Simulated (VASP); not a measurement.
These are LDA (Ceperley-Alder, Perdew-Zunger), VASP's LDA PAW potentials (set 64) (plane waves; VASP) values and carry that method's errors.

VASP ran on this input.

**INCAR**
```
! general
SYSTEM           = W
PREC             = Accurate
ENCUT            = 400
LREAL            = .FALSE.
LASPH            = .TRUE.

! electronic loop
EDIFF            = 1E-7   ! SCF stop (eV)
NELM             = 100
ALGO             = Normal
LMAXMIX          = 6   ! l cut-off of mixed one-centre charges

! smearing
ISMEAR           = 1   ! Methfessel-Paxton
SIGMA            = 0.1

! ions
IBRION           = 6
NSW              = 1
ISIF             = 2   ! forces and stress, cell fixed
POTIM            = 0.015   ! step
NFREE            = 2

! output
LWAVE            = .FALSE.
LCHARG           = .FALSE.

! other
LPHON_DISPERSION = .TRUE.
```

File QPOINTS:
```
k-points along high-symmetry lines
13
Line-mode
Cartesian
  0.000000   0.000000   0.000000 ! GAMMA
  0.000000   0.320389   0.000000 ! H

  0.000000   0.320389   0.000000 ! H
  0.160194   0.160194   0.000000 ! N

  0.160194   0.160194   0.000000 ! N
  0.000000   0.000000   0.000000 ! GAMMA

  0.000000   0.000000   0.000000 ! GAMMA
  0.160194   0.160194   0.160194 ! P

  0.160194   0.160194   0.160194 ! P
  0.000000   0.320389   0.000000 ! H

  0.160194   0.160194   0.160194 ! P
  0.160194   0.160194   0.000000 ! N
```

### POSCAR
```
W
1.0
 -6.2424119212   6.2424119212   6.2424119212
  6.2424119212  -6.2424119212   6.2424119212
  6.2424119212   6.2424119212  -6.2424119212
W
64
Cartesian
  0.0000000000   0.0000000000   0.0000000000
  1.5606029803   1.5606029803  -1.5606029803
  3.1212059606   3.1212059606  -3.1212059606
  4.6818089409   4.6818089409  -4.6818089409
  1.5606029803  -1.5606029803   1.5606029803
  3.1212059606   0.0000000000   0.0000000000
  4.6818089409   1.5606029803  -1.5606029803
  6.2424119212   3.1212059606  -3.1212059606
  3.1212059606  -3.1212059606   3.1212059606
  4.6818089409  -1.5606029803   1.5606029803
  6.2424119212   0.0000000000   0.0000000000
  7.8030149015   1.5606029803  -1.5606029803
  4.6818089409  -4.6818089409   4.6818089409
  6.2424119212  -3.1212059606   3.1212059606
  7.8030149015  -1.5606029803   1.5606029803
  9.3636178818   0.0000000000  -0.0000000000
 -1.5606029803   1.5606029803   1.5606029803
  0.0000000000   3.1212059606   0.0000000000
  1.5606029803   4.6818089409  -1.5606029803
  3.1212059606   6.2424119212  -3.1212059606
  0.0000000000   0.0000000000   3.1212059606
  1.5606029803   1.5606029803   1.5606029803
  3.1212059606   3.1212059606   0.0000000000
  4.6818089409   4.6818089409  -1.5606029803
  1.5606029803  -1.5606029803   4.6818089409
  3.1212059606   0.0000000000   3.1212059606
  4.6818089409   1.5606029803   1.5606029803
  6.2424119212   3.1212059606  -0.0000000000
  3.1212059606  -3.1212059606   6.2424119212
  4.6818089409  -1.5606029803   4.6818089409
  6.2424119212   0.0000000000   3.1212059606
  7.8030149015   1.5606029803   1.5606029803
 -3.1212059606   3.1212059606   3.1212059606
 -1.5606029803   4.6818089409   1.5606029803
  0.0000000000   6.2424119212   0.0000000000
  1.5606029803   7.8030149015  -1.5606029803
 -1.5606029803   1.5606029803   4.6818089409
  0.0000000000   3.1212059606   3.1212059606
  1.5606029803   4.6818089409   1.5606029803
  3.1212059606   6.2424119212  -0.0000000000
  0.0000000000   0.0000000000   6.2424119212
  1.5606029803   1.5606029803   4.6818089409
  3.1212059606   3.1212059606   3.1212059606
  4.6818089409   4.6818089409   1.5606029803
  1.5606029803  -1.5606029803   7.8030149015
  3.1212059606   0.0000000000   6.2424119212
  4.6818089409   1.5606029803   4.6818089409
  6.2424119212   3.1212059606   3.1212059606
 -4.6818089409   4.6818089409   4.6818089409
 -3.1212059606   6.2424119212   3.1212059606
 -1.5606029803   7.8030149015   1.5606029803
  0.0000000000   9.3636178818  -0.0000000000
 -3.1212059606   3.1212059606   6.2424119212
 -1.5606029803   4.6818089409   4.6818089409
  0.0000000000   6.2424119212   3.1212059606
  1.5606029803   7.8030149015   1.5606029803
 -1.5606029803   1.5606029803   7.8030149015
  0.0000000000   3.1212059606   6.2424119212
  1.5606029803   4.6818089409   4.6818089409
  3.1212059606   6.2424119212   3.1212059606
  0.0000000000  -0.0000000000   9.3636178818
  1.5606029803   1.5606029803   7.8030149015
  3.1212059606   3.1212059606   6.2424119212
  4.6818089409   4.6818089409   4.6818089409
```

File KPOINTS:
```
Regular mesh
0
gamma
3 3 3
```

POTCAR, in this order: W_sv (LDA.64 set). Program: vasp_std.

Output of the run:

File OSZICAR:
```
       N       E                     dE             d eps       ncg     rms          rms(c)
DAV:   1     0.128954574196E+05    0.12895E+05   -0.42344E+05  4312   0.169E+03
DAV:   2     0.157010096064E+03   -0.12738E+05   -0.12402E+05  4296   0.611E+02
DAV:   3    -0.875252481091E+03   -0.10323E+04   -0.95279E+03  4788   0.162E+02
DAV:   4    -0.941328559303E+03   -0.66076E+02   -0.63600E+02  5136   0.321E+01
DAV:   5    -0.944048475364E+03   -0.27199E+01   -0.26965E+01  5280   0.584E+00    0.182E+02
DAV:   6    -0.911311878807E+03    0.32737E+02   -0.43423E+01  4928   0.126E+01    0.746E+01
DAV:   7    -0.902688873688E+03    0.86230E+01   -0.24661E+01  4928   0.858E+00    0.402E+00
DAV:   8    -0.902393276440E+03    0.29560E+00   -0.63464E-01  5128   0.167E+00    0.160E+00
DAV:   9    -0.902371013423E+03    0.22263E-01   -0.34268E-02  5264   0.297E-01    0.291E-01
DAV:  10    -0.902371262749E+03   -0.24933E-03   -0.10220E-03  5400   0.620E-02    0.140E-01
DAV:  11    -0.902371230121E+03    0.32628E-04   -0.13500E-04  5056   0.161E-02    0.173E-02
DAV:  12    -0.902371230211E+03   -0.89960E-07   -0.42071E-06  4816   0.282E-03    0.204E-03
DAV:  13    -0.902371230263E+03   -0.52110E-07   -0.24495E-07  3504   0.761E-04
   1 F= -.90237123E+03 E0= -.90236866E+03  d E =-.770184E-02
 Found     1 degrees of freedom:
       N       E                     dE             d eps       ncg     rms          rms(c)
DAV:   1    -0.902359226764E+03    0.12003E-01   -0.69757E-01  6983   0.307E+00    0.222E-01
DAV:   2    -0.902369048613E+03   -0.98218E-02   -0.10831E-01  7134   0.511E-01    0.138E-01
DAV:   3    -0.902369064817E+03   -0.16204E-04   -0.20560E-03  7984   0.779E-02    0.841E-02
DAV:   4    -0.902369030836E+03    0.33981E-04   -0.33235E-04  7496   0.477E-02    0.273E-02
DAV:   5    -0.902369016381E+03    0.14454E-04   -0.86882E-05  7720   0.373E-02    0.100E-02
DAV:   6    -0.902369015572E+03    0.80887E-06   -0.13306E-05  7696   0.762E-03    0.625E-03
DAV:   7    -0.902369015215E+03    0.35686E-06   -0.17344E-06  7448   0.403E-03    0.321E-03
DAV:   8    -0.902369015173E+03    0.42695E-07   -0.68378E-07  6984   0.234E-03
   2 F= -.90236902E+03 E0= -.90236644E+03  d E =-.772458E-02
       N       E                     dE             d eps       ncg     rms          rms(c)
DAV:   1    -0.902338910036E+03    0.30105E-01   -0.21711E+00  6901   0.443E+00    0.410E-01
DAV:   2    -0.902369048065E+03   -0.30138E-01   -0.33212E-01  6614   0.908E-01    0.253E-01
DAV:   3    -0.902369146391E+03   -0.98326E-04   -0.63805E-03  8016   0.155E-01    0.154E-01
DAV:   4    -0.902369079188E+03    0.67203E-04   -0.10756E-03  7655   0.977E-02    0.604E-02
DAV:   5    -0.902369020268E+03    0.58920E-04   -0.31036E-04  7736   0.695E-02    0.180E-02
DAV:   6    -0.902369016839E+03    0.34290E-05   -0.56818E-05  8032   0.170E-02    0.120E-02
DAV:   7    -0.902369015308E+03    0.15318E-05   -0.99599E-06  7648   0.103E-02    0.624E-03
DAV:   8    -0.902369015197E+03    0.11112E-06   -0.20840E-06  7512   0.425E-03    0.250E-03
DAV:   9    -0.902369015161E+03    0.36001E-07   -0.60349E-07  7264   0.255E-03
   3 F= -.90236902E+03 E0= -.90236644E+03  d E =-.772447E-02
```

### OUTCAR
```
------------------------ aborting loop because EDIFF is reached ----------------------------------------
  FORCE on cell =-STRESS in cart. coord.  units (eV):
  Direction    XX          YY          ZZ          XY          YZ          ZX
  --------------------------------------------------------------------------------------
  Total       37.3818717     37.3748806     37.3748806      0.0000000      0.0000000      0.0000000
  in kB       61.5537284     61.5422168     61.5422168      0.0000000      0.0000000      0.0000000
  external PRESSURE =      61.5460540 kB  Pullay stress =       0.0000000 kB
  volume of cell :      973.01
      direct lattice vectors                 reciprocal lattice vectors
    -6.242411921  6.242411921  6.242411921     0.000000000  0.080097245  0.080097245
     6.242411921 -6.242411921  6.242411921     0.080097245  0.000000000  0.080097245
     6.242411921  6.242411921 -6.242411921     0.080097245  0.080097245  0.000000000
 POSITION                                       TOTAL-FORCE (eV/Angst)
 -----------------------------------------------------------------------------------
     -0.01500      0.00000      0.00000         0.295954      0.000000     -0.000000
      1.56060      1.56060     -1.56060        -0.024670     -0.015117      0.015117
      3.12121      3.12121     -3.12121         0.001876     -0.004224      0.004224
      4.68181      4.68181     -4.68181        -0.025974     -0.016042      0.016042
      1.56060     -1.56060      1.56060        -0.024670      0.015117     -0.015117
      3.12121      0.00000      0.00000        -0.050497      0.000000     -0.000000
      4.68181      1.56060     -1.56060         0.003414      0.000885     -0.000885
      6.24241      3.12121     -3.12121         0.000397      0.000042     -0.000042
      3.12121     -3.12121      3.12121         0.001876      0.004224     -0.004224
      4.68181     -1.56060      1.56060         0.003414     -0.000885      0.000885
      6.24241      0.00000      0.00000        -0.014824      0.000000     -0.000000
      7.80301      1.56060     -1.56060         0.003501     -0.000872      0.000872
      4.68181     -4.68181      4.68181        -0.025974      0.016042     -0.016042
      6.24241     -3.12121      3.12121         0.000397     -0.000042      0.000042
      7.80301     -1.56060      1.56060         0.003501      0.000872     -0.000872
      9.36362      0.00000      0.00000        -0.052792      0.000000     -0.000000
     -1.56060      1.56060      1.56060        -0.025974      0.016042      0.016042
      0.00000      3.12121      0.00000         0.003693     -0.000322     -0.000000
      1.56060      4.68181     -1.56060        -0.000335      0.000911      0.001752
      3.12121      6.24241     -3.12121        -0.001689      0.000000      0.002365
      0.00000      0.00000      3.12121         0.003693     -0.000000     -0.000322
      1.56060      1.56060      1.56060        -0.024670     -0.015117     -0.015117
      3.12121      3.12121      0.00000        -0.001614     -0.002238     -0.000000
      4.68181      4.68181     -1.56060        -0.000381     -0.001721     -0.000813
      1.56060     -1.56060      4.68181        -0.000335      0.001752      0.000911
      3.12121      0.00000      3.12121        -0.001614     -0.000000     -0.002238
      4.68181      1.56060      1.56060         0.003414      0.000885      0.000885
      6.24241      3.12121      0.00000         0.001041      0.000010     -0.000000
      3.12121     -3.12121      6.24241        -0.001689      0.002365      0.000000
      4.68181     -1.56060      4.68181        -0.000381     -0.000813     -0.001721
      6.24241      0.00000      3.12121         0.001041     -0.000000      0.000010
      7.80301      1.56060      1.56060         0.003501     -0.000872     -0.000872
     -3.12121      3.12121      3.12121         0.001876      0.004224      0.004224
     -1.56060      4.68181      1.56060        -0.000381     -0.000813      0.001721
      0.00000      6.24241      0.00000        -0.002398      0.000000     -0.000000
      1.56060      7.80301     -1.56060        -0.000335     -0.000911      0.001752
     -1.56060      1.56060      4.68181        -0.000381      0.001721     -0.000813
      0.00000      3.12121      3.12121         0.000397     -0.000042     -0.000042
      1.56060      4.68181      1.56060        -0.000335      0.000911     -0.001752
      3.12121      6.24241      0.00000        -0.003609      0.000000     -0.000000
      0.00000      0.00000      6.24241        -0.002398     -0.000000      0.000000
      1.56060      1.56060      4.68181        -0.000335     -0.001752      0.000911
      3.12121      3.12121      3.12121         0.001876     -0.004224     -0.004224
      4.68181      4.68181      1.56060        -0.000381     -0.001721      0.000813
      1.56060     -1.56060      7.80301        -0.000335      0.001752     -0.000911
      3.12121      0.00000      6.24241        -0.003609      0.000000     -0.000000
      4.68181      1.56060      4.68181        -0.000381      0.000813     -0.001721
      6.24241      3.12121      3.12121         0.000397      0.000042      0.000042
     -4.68181      4.68181      4.68181        -0.024670      0.015117      0.015117
     -3.12121      6.24241      3.12121        -0.001614      0.000000      0.002238
     -1.56060      7.80301      1.56060        -0.000381      0.000813      0.001721
      0.00000      9.36362      0.00000         0.003693      0.000322     -0.000000
     -3.12121      3.12121      6.24241        -0.001614      0.002238     -0.000000
     -1.56060      4.68181      4.68181         0.003414     -0.000885     -0.000885
      0.00000      6.24241      3.12121         0.001041      0.000000     -0.000010
      1.56060      7.80301      1.56060        -0.000335     -0.000911     -0.001752
     -1.56060      1.56060      7.80301        -0.000381      0.001721      0.000813
      0.00000      3.12121      6.24241         0.001041     -0.000010      0.000000
      1.56060      4.68181      4.68181         0.003501      0.000872      0.000872
      3.12121      6.24241      3.12121        -0.001689      0.000000     -0.002365
      0.00000      0.00000      9.36362         0.003693     -0.000000      0.000322
      1.56060      1.56060      7.80301        -0.000335     -0.001752     -0.000911
      3.12121      3.12121      6.24241        -0.001689     -0.002365      0.000000
      4.68181      4.68181      4.68181        -0.025974     -0.016042     -0.016042
 -----------------------------------------------------------------------------------
    total drift:                               -0.000370     -0.000000     -0.000000
  FREE ENERGIE OF THE ION-ELECTRON SYSTEM (eV)
  ---------------------------------------------------
  free  energy   TOTEN  =      -902.3690151606 eV

  energy  without entropy=     -902.3612906956  energy(sigma->0) =     -902.36644034
```
(Selected blocks of OUTCAR.)

The cell is a supercell, built from W (bcc).
